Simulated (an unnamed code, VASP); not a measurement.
## Cross-check of Cu9Sb (Cu(110)-(2x1)-Sb surface alloy) between VASP and the unnamed code

One calculation is typed for both programs; each brings its own data sets. How far apart do they land? Of the first pair: The structure shown is the start of the unnamed-code relaxation below; VASP solves that cell, so the two are compared at the walk's first step.

Calculated with the unnamed code; plane waves, with VASP 6.6.1 beside it; PBEsol.

**1. The starting structure**

The cell holds 10 atoms: 9 Cu and 1 Sb. Its edges and angles: a = 3.610 Å, b = 5.105 Å, c = 22.517 Å, α = 90.0°, β = 90.0°, γ = 90.0°. Vacuum lies along c.

**2. The unnamed code: relaxation, PBEsol**

The unnamed code runs on its default PAW (the set named soft_2) files.

The two programs are compared at the cell with which this relaxation starts, whose forces are those of its first step.

The input, input.yaml:

```yaml
crystal:
  lattice:
    - [3.61, 0.0, 0.0]
    - [0.0, 5.1053109602, 0.0]
    - [0.0, 0.0, 22.5173109602]
  atoms:
    - { symbol: Cu, position: [0.0, 0.0, 0.3774873481] }
    - { symbol: Cu, position: [0.0, 0.5, 0.3774873481] }
    - { symbol: Cu, position: [0.5, 0.25, 0.4341694156] }
    - { symbol: Cu, position: [0.5, 0.75, 0.4341694156] }
    - { symbol: Cu, position: [0.0, 0.0, 0.4908514831] }
    - { symbol: Cu, position: [0.0, 0.5, 0.4908514831] }
    - { symbol: Cu, position: [0.5, 0.25, 0.5475335506] }
    - { symbol: Cu, position: [0.5, 0.75, 0.5475335506] }
    - { symbol: Cu, position: [0.0, 0.0, 0.6042156181] }
    - { symbol: Sb, position: [0.0, 0.5, 0.6225126519] }
kpoints:
  mp_grid: { grid: [8, 6, 1] }
hamiltonian:
  xc: pbesol
scf:
  occupations: { method: fermi_dirac, width: 0.1 }
  convergence: { dr2_threshold: 1.0e-08 }
efield:
  axis: 3
  dipole_correction: true
  ramp_position: 0.97
  ramp_width: 0.06
relax:
  f_tol: 0.015
  max_steps: 90
  constraints: [{ sites: [0, 1, 2, 3] }]
output:
  write_potential: true
  write_density: true
  volumetric_format: npy
```

Command:

```bash
dft run input.yaml --threads 4 --pin off --max-ram 6144MiB --backend cpu --events-out ev --progress --plain --runs-dir out
```

Numbers of over 12 decimals in the logs are rounded to 6 here.

Output:

```text
Engine: dft, x86_64-unknown-linux-gnu
Pseudopotentials: kind: paw
Pseudopotential: Cu, paw, valence charge 19, recommended cutoff 420 eV (normal), Cu.paw
Pseudopotential: Sb, paw, valence charge 15, recommended cutoff 420 eV (normal), Sb.paw
Functional definition: PBEsol
  exchange = pbesol_x
  correlation = pbesol_c
Crystal: 10 atoms, lattice volume = 414.998 Å³
Basis set: ecut = 420 eV, 8079 PW (Γ), exchange–correlation on 50×72×320 points (8 copies of the dense FFT grid, shifted against one another)
Bands: 112, of which v1, the nominal top of the filled ones, is band 93 counted from 1 (92 counted from 0)
Symmetry: 4 space group operations
Space group: Pmm2 (ITA 25), of the structure as read, at distance tolerance 7.5e-5 Å
k-points: 20 of 48
Non-local potential: Cu, projectors of the file, l = 0: 3, l = 1: 2, l = 2: 3, l = 3: 1
Non-local potential: Sb, projectors of the file, l = 0: 2, l = 1: 2, l = 2: 2, l = 3: 2
PAW form: soft (Blöchl's): semilocal exchange-correlation on the pseudo side does not see the compensation charge
PAW frozen core: Cu, regenerated for the run's functional, and the local potential with it (the file was generated under x = pbe(κ = 0.804, μ = 0.219515), c = pbe(β = 0.066725))
PAW frozen core: Sb, regenerated for the run's functional, and the local potential with it (the file was generated under x = pbe(κ = 0.804, μ = 0.219515), c = pbe(β = 0.066725))
PAW one-centre angular grid: Cu, 590 points (default); XC on 64 Gauss nodes
PAW one-centre angular grid: Sb, 590 points (default); XC on 64 Gauss nodes
Initial density: superposition of atomic densities (neutral atoms: chi_scale 0, normalization atom), corrected by the library's trained network
Initial wavefunctions: pseudopotential atomic-orbital guess
Functional: x = pbesol(κ = 0.804, μ = 0.123457), c = pbesol(β = 0.046)
SCF iter   1: F=—  HF=-65703.861684 eV  |F-HF|=—  |Δ(HF+E_count)|=         —  Δρ=1.01e-2  dr2=3.22e-1  ethr=1.77e-3  p=-0.003 e·Å  D=-1.14e-3 V/Å  ΔV_dip=0.03 eV  dr2_dipole=5.45e-3  V_vac-E_F(+/−)=4.41/4.38 eV  ⟨swp⟩=8.6  Hψ=10175  notcnv=0  defer=89
efield: sawtooth ramp at fractional position 0.9700 (set: `efield.ramp_position`, or a place that a band, a saddle search or an elastic batch's reference lends), width 0.0600; the density the first Hamiltonian is built on has a dipole p = -0.003 e·Å; the dipole correction subtracts the counter field D = -1.14e-3 V/Å, which shifts the + side's vacuum level by +0.03 eV against the − side's; the planar-averaged density in the ramp window peaks in size at 9.4e-6 e/Å³
preconditioner: auto → LDOS  [metal: Δε(μ)=0.074 eV  Ē_g=9.921 eV  σ=0.100 eV  W_gap=0.18  n_scr=96 (ndim 8)  ℏωp=19.5 eV  f_vac=0.633  D(μ)=3.54/eV (n_scr^D=10)  β→1.0]
SCF iter   2: F=—  HF=-65704.210940 eV  |F-HF|=—  |Δ(HF+E_count)|=   3.49e-1  Δρ=2.62e-2  dr2=1.55e0  ethr=1.73e-4  p=0.014 e·Å  D=5.94e-3 V/Å  ΔV_dip=-0.13 eV  dr2_dipole=6.71e-7  V_vac-E_F(+/−)=4.59/4.73 eV  ⟨swp⟩=3.0  Hψ=5728  notcnv=0  defer=170
SCF iter   3: F=—  HF=-65703.826869 eV  |F-HF|=—  |Δ(HF+E_count)|=   3.84e-1  Δρ=5.13e-3  dr2=7.11e-2  ethr=1.73e-4  p=0.007 e·Å  D=2.93e-3 V/Å  ΔV_dip=-0.07 eV  dr2_dipole=1.12e-3  V_vac-E_F(+/−)=4.53/4.59 eV  ⟨swp⟩=2.1  Hψ=4143  notcnv=0  defer=170
SCF iter   4: F=—  HF=-65703.812748 eV  |F-HF|=—  |Δ(HF+E_count)|=   1.41e-2  Δρ=1.60e-3  dr2=6.48e-3  ethr=3.82e-5  p=0.008 e·Å  D=3.37e-3 V/Å  ΔV_dip=-0.08 eV  dr2_dipole=2.00e-5  V_vac-E_F(+/−)=4.52/4.59 eV  ⟨swp⟩=2.0  Hψ=3663  notcnv=0  defer=166
SCF iter   5: F=—  HF=-65703.811614 eV  |F-HF|=—  |Δ(HF+E_count)|=   1.13e-3  Δρ=5.67e-4  dr2=1.02e-3  ethr=3.49e-6  p=0.008 e·Å  D=3.38e-3 V/Å  ΔV_dip=-0.08 eV  dr2_dipole=7.47e-6  V_vac-E_F(+/−)=4.52/4.60 eV  ⟨swp⟩=2.2  Hψ=3457  notcnv=0  defer=166
SCF iter   6: F=—  HF=-65703.811545 eV  |F-HF|=—  |Δ(HF+E_count)|=   6.86e-5  Δρ=1.68e-4  dr2=9.77e-5  ethr=5.47e-7  p=0.009 e·Å  D=3.72e-3 V/Å  ΔV_dip=-0.08 eV  dr2_dipole=1.20e-6  V_vac-E_F(+/−)=4.52/4.61 eV  ⟨swp⟩=2.0  Hψ=3017  notcnv=0  defer=166
SCF iter   7: F=—  HF=-65703.811534 eV  |F-HF|=—  |Δ(HF+E_count)|=   1.12e-5  Δρ=6.42e-5  dr2=1.55e-5  ethr=5.25e-8  p=0.009 e·Å  D=3.82e-3 V/Å  ΔV_dip=-0.09 eV  dr2_dipole=9.48e-7  V_vac-E_F(+/−)=4.52/4.61 eV  ⟨swp⟩=2.0  Hψ=3109  notcnv=0  defer=166
SCF iter   8: F=—  HF=-65703.811359 eV  |F-HF|=—  |Δ(HF+E_count)|=   1.75e-4  Δρ=2.92e-5  dr2=4.03e-6  ethr=8.31e-9  p=0.009 e·Å  D=3.92e-3 V/Å  ΔV_dip=-0.09 eV  dr2_dipole=7.73e-7  V_vac-E_F(+/−)=4.52/4.61 eV  ⟨swp⟩=2.0  Hψ=3121  notcnv=0  defer=166
SCF iter   9: F=—  HF=-65703.811363 eV  |F-HF|=—  |Δ(HF+E_count)|=   4.53e-6  Δρ=2.28e-5  dr2=1.91e-6  ethr=2.17e-9  p=0.009 e·Å  D=4.00e-3 V/Å  ΔV_dip=-0.09 eV  dr2_dipole=2.68e-7  V_vac-E_F(+/−)=4.52/4.61 eV  ⟨swp⟩=2.2  Hψ=3056  notcnv=0  defer=166
[...]
SCF iter   6: F=—  HF=-65703.859820 eV  |F-HF|=—  |Δ(HF+E_count)|=   1.58e-5  Δρ=2.13e-5  dr2=1.28e-6  ethr=1.61e-8  p=0.009 e·Å  D=3.77e-3 V/Å  ΔV_dip=-0.08 eV  dr2_dipole=1.25e-8  V_vac-E_F(+/−)=4.52/4.60 eV  ⟨swp⟩=2.0  Hψ=3621  notcnv=0  defer=162
SCF iter   7: F=—  HF=-65703.859616 eV  |F-HF|=—  |Δ(HF+E_count)|=   2.03e-4  Δρ=9.68e-6  dr2=2.65e-7  ethr=6.91e-10  p=0.009 e·Å  D=3.77e-3 V/Å  ΔV_dip=-0.08 eV  dr2_dipole=1.82e-8  V_vac-E_F(+/−)=4.52/4.60 eV  ⟨swp⟩=2.9  Hψ=4121  notcnv=0  defer=162
SCF iter   8: F=—  HF=-65703.859617 eV  |F-HF|=—  |Δ(HF+E_count)|=   5.42e-7  Δρ=8.87e-6  dr2=2.39e-7  ethr=1.43e-10  p=0.009 e·Å  D=3.76e-3 V/Å  ΔV_dip=-0.08 eV  dr2_dipole=1.00e-8  V_vac-E_F(+/−)=4.52/4.60 eV  ⟨swp⟩=2.1  Hψ=3222  notcnv=0  defer=162
SCF iter   9: F=—  HF=-65703.859617 eV  |F-HF|=—  |Δ(HF+E_count)|=   4.06e-8  Δρ=2.64e-6  dr2=2.93e-8  ethr=1.28e-10  p=0.009 e·Å  D=3.76e-3 V/Å  ΔV_dip=-0.08 eV  dr2_dipole=2.00e-9  V_vac-E_F(+/−)=4.52/4.60 eV  ⟨swp⟩=2.1  Hψ=2789  notcnv=0  defer=162
SCF iter  10: F=-65703.859617 eV  HF=-65703.859617 eV  |F-HF|=1.69e-8  |Δ(HF+E_count)|=   1.54e-8  Δρ=1.03e-6  dr2=2.88e-9  ethr=5.38e-12  p=0.009 e·Å  D=3.76e-3 V/Å  ΔV_dip=-0.08 eV  dr2_dipole=1.95e-10  V_vac-E_F(+/−)=4.52/4.60 eV  ⟨swp⟩=9.7  Hψ=14770  notcnv=0
SCF 4 converged in 10 iterations: F = -65703.859617 eV  dr2 = 2.88e-9
relax step   4: F+E_penalty+E_count = -65703.85961694 eV  Δ(F+E_penalty+E_count) = -1.540e-3 eV  max|allowed force component| = 2.083e-3 eV/Å  Δτ_max = 0.0216 Å  (10 SCF iters, accepted)
NSCF: frozen V_eff on 20 k-points
the band table was solved once a step of the walk had ended and its energy, with any forces and stress, was formed, with the checks that follow a solve (12521 applications of the Hamiltonian). They found nothing against the state; the energy, forces and stress were not computed again (output.eigenvalues in the input reference)
SCF converged after 10 iterations
Free energy (F): -65703.859617 eV
Harris-Foulkes:  -65703.859617 eV  (|F-HF|=1.69e-8)
Internal energy: -65703.736225 eV  (E = F + TS)
E sigma→0 (E₀):  -65703.797921 eV
Entropy (-TS):   -0.123392 eV (-12.339 meV/atom)
Fermi energy:    1.909995 eV
Dipole field:    D = 0.003747 V/Å  (p = 0.008594 e·Å, saw-weighted, corrected)
Work function:   Φ+ = 4.5194 eV   Φ− = 4.6038 eV
Levels:          The Fermi level and band energies are counted from a zero that moves with the ramp; work functions are not
--- Per-component energies (eV) ---
  E_band       = -6029.633389
  E_kinetic    = 2907.468238
  E_local      = -370492.671921  (includes V_loc(G=0)·N_el)
  E_nonlocal   = 3905.768853
  E_hartree    = 181672.691959
  E_xc         = -932.620710
  E_vxc        = -1126.951112  (∫ρ·V_xc dr)
  E_paw        = -19152.836082  (= ΣΔE_a)
  E_vpaw       = -4568.833567  (= ΣTr[D̂ρ^β])
  E_aug_tail   = 0.002249  (compensation charges beyond the density's cutoff)
  E_efield     = 0.000016  (sawtooth field / dipole correction)
  E_vefield    = 0.190569  (∫n·V_field dr)
  E_ewald      = 136386.273497
  E_core_change = 2.187677  (= ΣΔE_core)
  E_smearing   = -0.123392  (= −TS)
  E_closure    = 0.000000  (closes the sum)
  Σ components = -65703.859617   (vs F -65703.859617, Δ=0.00e0)
--- Forces (eV/Å), atoms counted from 1 ---
  atom   1  Cu     0.00000000     0.00000000     0.45978620
  atom   2  Cu     0.00000000     0.00000000     0.62289059
  atom   3  Cu     0.00000000    -0.02033278    -0.53933647
  atom   4  Cu     0.00000000     0.02033278    -0.53933647
  atom   5  Cu     0.00000000     0.00000000    -0.00040952
  atom   6  Cu     0.00000000     0.00000000    -0.00208298
  atom   7  Cu     0.00000000     0.00149605    -0.00004838
  atom   8  Cu     0.00000000    -0.00149605    -0.00004838
  atom   9  Cu     0.00000000     0.00000000    -0.00196458
  atom  10  Sb     0.00000000     0.00000000     0.00056541
  max |Σ_I F_I| component: 1.54e-5 eV/Å
--- Band table (eV; the first three rows and the last of 20) ---
  k-point 0: bands = [... 89 lower, 0.6509, 0.9588, 1.2297, 1.9292, 2.2447, 2.9898, 3.3158, 3.6168, ... 15 higher]
  k-point 1: bands = [... 89 lower, 0.4489, 0.8920, 1.2816, 1.7155, 2.7157, 3.2515, 3.7254, 3.9531, ... 15 higher]
  k-point 2: bands = [... 89 lower, 0.4372, 0.4562, 1.0353, 1.7140, 3.4133, 3.8196, 4.5135, 4.7898, ... 15 higher]
  k-point 19: bands = [... 89 lower, 0.6024, 0.8961, 1.3012, 1.3393, 1.7935, 1.8203, 2.9409, 3.2627, ... 15 higher]
--- Relaxed structure (4 steps of the walk, 4 accepted, 0 SCFs on fresh bases) ---
  F+E_penalty+E_count = -65703.85961694 eV   max|allowed force component| = 2.083e-3 eV/Å
  atoms:
    - { symbol: Cu, position: [0.0, 0.0, 0.377487] }
    - { symbol: Cu, position: [0.0, 0.5, 0.377487] }
    - { symbol: Cu, position: [0.5, 0.25, 0.4341694156] }
    - { symbol: Cu, position: [0.5, 0.750000, 0.4341694156] }
    - { symbol: Cu, position: [0.0, 0.0, 0.487923] }
    - { symbol: Cu, position: [0.0, 0.5, 0.489501] }
    - { symbol: Cu, position: [0.5, 0.250491, 0.545348] }
    - { symbol: Cu, position: [0.5, 0.749509, 0.545348] }
    - { symbol: Cu, position: [0.0, 0.0, 0.597184] }
    - { symbol: Sb, position: [0.0, 0.5, 0.617206] }
```

It took 82 s on 4 threads of AMD EPYC 7B13 (Zen 3), shared host; peak memory 1.6 GiB.

(Continued in part 2 of 3.)

[Lines on the potential files, build, host, timing and source positions are cut from VASP's logs without a mark.]

[Logs are printed without paths, hosts, clocks, repeated set-up lines and the standing remarks that a program may print on its own settings, such as how far it seeks lower states.]

[Hosts, paths, dates, database ids (printed as entryN), source tags and the programs' standing remarks are cut or masked in the printed files.]

[VASP runs that did not converge can be left out without a line of their own.]
